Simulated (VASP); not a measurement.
These are PBEsol GGA, VASP's PBE PAW potentials (set 64) (plane waves; VASP) values and carry that method's errors.

VASP input:

INCAR:
```
ALGO  =  Normal
EDIFF  =  1E-6
ENCUT  =  300
GGA  =  PS
ISIF  =  2
ISMEAR  =  -1
ISPIN  =  2
LASPH  =  .TRUE.
LCHARG  =  .FALSE.
LMAXMIX  =  4
LORBIT  =  11
LREAL  =  .FALSE.
LWAVE  =  .FALSE.
NELM  =  100
PREC  =  Accurate
SIGMA  =  0.136
SYSTEM  =  BaRh2
```

### POSCAR
```
BaRh2
1
    0.0000000000     3.9574050000     3.9574050000
    3.9574050000     0.0000000000     3.9574050000
    3.9574050000     3.9574050000     0.0000000000
Ba Rh
2 4
Direct
  0.5000000000   0.5000000000   0.5000000000
  0.7500000000   0.7500000000   0.7500000000
  0.1250000000   0.1250000000   0.6250000000
  0.1250000000   0.6250000000   0.1250000000
  0.1250000000   0.1250000000   0.1250000000
  0.6250000000   0.1250000000   0.1250000000
```

KPOINTS:
```
Regular mesh
0
Gamma
 5 5 5
0 0 0
```

POTCAR, in this order: Ba_sv Rh_pv (PBE.64 set). Program: vasp_std. The INCAR's line for the spin-polarised start is left out here.

Output of the run:

OSZICAR:
```
       N       E                     dE             d eps       ncg     rms          rms(c)
DAV:   1     0.649381606186E+03    0.64938E+03   -0.35483E+04  2312   0.112E+03
DAV:   2    -0.588332268863E+01   -0.65526E+03   -0.62755E+03  2312   0.382E+02
DAV:   3    -0.387480237004E+02   -0.32865E+02   -0.31428E+02  2654   0.808E+01
DAV:   4    -0.399354584295E+02   -0.11874E+01   -0.11795E+01  2490   0.115E+01
DAV:   5    -0.399695488251E+02   -0.34090E-01   -0.34083E-01  2428   0.180E+00    0.199E+01
DAV:   6    -0.384979846848E+02    0.14716E+01   -0.25388E+01  2224   0.260E+01    0.817E+00
DAV:   7    -0.373283585050E+02    0.11696E+01   -0.42781E+00  2216   0.112E+01    0.534E+00
DAV:   8    -0.373005167230E+02    0.27842E-01   -0.43588E-01  2596   0.247E+00    0.189E+00
DAV:   9    -0.372785235061E+02    0.21993E-01   -0.10759E-01  2210   0.162E+00    0.533E-01
DAV:  10    -0.372787343383E+02   -0.21083E-03   -0.35410E-03  2178   0.217E-01    0.252E-01
DAV:  11    -0.372785685130E+02    0.16583E-03   -0.39821E-04  2364   0.104E-01    0.768E-02
DAV:  12    -0.372785856996E+02   -0.17187E-04   -0.44296E-05  2328   0.333E-02    0.408E-02
DAV:  13    -0.372785874020E+02   -0.17024E-05   -0.21017E-06  1546   0.676E-03    0.173E-02
DAV:  14    -0.372785868938E+02    0.50816E-06   -0.17216E-06  1516   0.567E-03
   1 F= -.37278587E+02 E0= -.37057828E+02  d E =-.441518E+00  mag=    -0.0000
```

OUTCAR:
```
------------------------ aborting loop because EDIFF is reached ----------------------------------------
  FORCE on cell =-STRESS in cart. coord.  units (eV):
  Direction    XX          YY          ZZ          XY          YZ          ZX
  --------------------------------------------------------------------------------------
  Total       -3.1019475     -3.1019475     -3.1019475      0.0000000      0.0000000     -0.0000000
  in kB      -40.0943832    -40.0943832    -40.0943832      0.0000000      0.0000000     -0.0000000
  external PRESSURE =     -40.0943832 kB  Pullay stress =       0.0000000 kB
  volume of cell :      123.95
      direct lattice vectors                 reciprocal lattice vectors
     0.000000000  3.957405000  3.957405000    -0.126345421  0.126345421  0.126345421
     3.957405000  0.000000000  3.957405000     0.126345421 -0.126345421  0.126345421
     3.957405000  3.957405000  0.000000000     0.126345421  0.126345421 -0.126345421
 POSITION                                       TOTAL-FORCE (eV/Angst)
 -----------------------------------------------------------------------------------
      3.95741      3.95741      3.95741        -0.000000     -0.000000     -0.000000
      5.93611      5.93611      5.93611         0.000000      0.000000      0.000000
      2.96805      2.96805      0.98935         0.000000      0.000000     -0.000000
      2.96805      0.98935      2.96805         0.000000      0.000000     -0.000000
      0.98935      0.98935      0.98935         0.000000      0.000000     -0.000000
      0.98935      2.96805      2.96805         0.000000      0.000000     -0.000000
 -----------------------------------------------------------------------------------
    total drift:                                0.000000      0.000000      0.000000
  FREE ENERGIE OF THE ION-ELECTRON SYSTEM (eV)
  ---------------------------------------------------
  free  energy   TOTEN  =       -37.2785868938 eV

  energy  without entropy=      -36.8370688756  energy(sigma->0) =      -37.05782788

 total charge

# of ion       s       p       d       tot
------------------------------------------
    1        2.042   5.529   0.561   8.131
    2        2.042   5.529   0.561   8.131
    3        0.408   6.142   7.153  13.704
    4        0.408   6.142   7.153  13.704
    5        0.408   6.142   7.153  13.704
    6        0.408   6.142   7.153  13.704
--------------------------------------------------
tot          5.717  35.625  29.734  71.077

 magnetization (x)

# of ion       s       p       d       tot
------------------------------------------
    1        0.000   0.000  -0.000   0.000
    2        0.000   0.000  -0.000   0.000
    3       -0.000  -0.000  -0.000  -0.000
    4       -0.000  -0.000  -0.000  -0.000
    5       -0.000  -0.000  -0.000  -0.000
    6       -0.000  -0.000  -0.000  -0.000
--------------------------------------------------
tot         -0.000  -0.000  -0.000  -0.000
```
(Selected blocks of OUTCAR.)

At this cut-off the stress carries a Pulay error, which pulls relaxed volumes low. The run has a spin-polarised start.

The structure comes from a computed database's BaRh2 entry; how it stands against other phases isn't given here. The cell was not relaxed at this level.
